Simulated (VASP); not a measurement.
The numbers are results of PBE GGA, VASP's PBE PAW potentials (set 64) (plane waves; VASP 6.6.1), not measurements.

A VASP calculation is set up with these files.

### POSCAR
```
Au
1
   -0.0000000000     2.1180063172     2.1180063172
    2.1180063172    -0.0000000000     2.1180063172
    2.1180063172     2.1180063172     0.0000000000
Au
1
Direct
  0.0000000000   0.0000000000   0.0000000000
```

### KPOINTS
```
Automatic
0
gamma
13 13 13
0 0 0
```

### INCAR
```
LWAVE = .FALSE.
ISIF = 2   ! forces and stress, cell fixed
SIGMA = 0.1
ENCUT = 400   ! plane-wave cut-off (eV)
LCHARG = .FALSE.
LREAL = .FALSE.   ! projection in real space or not
ALGO = Normal   ! blocked Davidson
GGA = PE   ! PBE
EDIFF = 1E-8   ! SCF stop (eV)
NELM = 100   ! most electronic steps
EDIFFG = -0.001
NSW = 30   ! most ionic steps
IBRION = 1   ! quasi-Newton
ISMEAR = 1   ! Methfessel-Paxton
PREC = Accurate
LASPH = .TRUE.   ! aspherical one-centre terms
SYSTEM = Au
LMAXMIX = 6   ! l cut-off of mixed one-centre charges
```

POTCAR, in this order: Au (PBE.64 set). Program: vasp_std.

The run wrote:

OSZICAR:
```
       N       E                     dE             d eps       ncg     rms          rms(c)
DAV:   1     0.299432798986E+02    0.29943E+02   -0.48610E+03  1848   0.848E+02
DAV:   2    -0.321429237971E+01   -0.33158E+02   -0.31142E+02  1552   0.164E+02
DAV:   3    -0.345412064096E+01   -0.23983E+00   -0.23929E+00  1841   0.146E+01
DAV:   4    -0.345477814679E+01   -0.65751E-03   -0.65749E-03  1715   0.776E-01
DAV:   5    -0.345478307069E+01   -0.49239E-05   -0.49252E-05  1751   0.666E-02    0.669E+00
DAV:   6    -0.320999121657E+01    0.24479E+00   -0.89599E-01  1534   0.900E+00    0.454E+00
DAV:   7    -0.319812479590E+01    0.11866E-01   -0.48296E-02  1637   0.208E+00    0.248E+00
DAV:   8    -0.319660395570E+01    0.15208E-02   -0.11522E-03  1583   0.345E-01    0.222E-01
DAV:   9    -0.319658728583E+01    0.16670E-04   -0.26504E-05  1671   0.522E-02    0.494E-02
DAV:  10    -0.319659332390E+01   -0.60381E-05   -0.52919E-06  1624   0.274E-02    0.784E-03
DAV:  11    -0.319659331390E+01    0.10001E-07   -0.63807E-08  1799   0.263E-03    0.313E-04
DAV:  12    -0.319659330885E+01    0.50477E-08   -0.24361E-09   972   0.536E-04
   1 F= -.31965933E+01 E0= -.31964745E+01  d E =-.319659E+01
```

**OUTCAR**
```
------------------------ aborting loop because EDIFF is reached ----------------------------------------
  FORCE on cell =-STRESS in cart. coord.  units (eV):
  Direction    XX          YY          ZZ          XY          YZ          ZX
  --------------------------------------------------------------------------------------
  Total       -0.8082180     -0.8082180     -0.8082180     -0.0000000      0.0000000      0.0000000
  in kB      -68.1439602    -68.1439602    -68.1439602     -0.0000000      0.0000000      0.0000000
  external PRESSURE =     -68.1439602 kB  Pullay stress =       0.0000000 kB
  volume of cell :       19.00
      direct lattice vectors                 reciprocal lattice vectors
     0.000000000  2.118006317  2.118006317    -0.236071062  0.236071062  0.236071062
     2.118006317  0.000000000  2.118006317     0.236071062 -0.236071062  0.236071062
     2.118006317  2.118006317  0.000000000     0.236071062  0.236071062 -0.236071062
 POSITION                                       TOTAL-FORCE (eV/Angst)
 -----------------------------------------------------------------------------------
      0.00000      0.00000      0.00000         0.000000     -0.000000      0.000000
 -----------------------------------------------------------------------------------
    total drift:                               -0.000000     -0.000000     -0.000000
  FREE ENERGIE OF THE ION-ELECTRON SYSTEM (eV)
  ---------------------------------------------------
  free  energy   TOTEN  =        -3.1965933089 eV

  energy  without entropy=       -3.1962368965  energy(sigma->0) =       -3.19647450

 reached required accuracy - stopping structural energy minimisation
```
(Selected blocks of OUTCAR.)

The compound is Au in the fcc structure. This cell is one point of a volume scan, at 1.06 of the reference volume. The start is the result of an earlier pass.
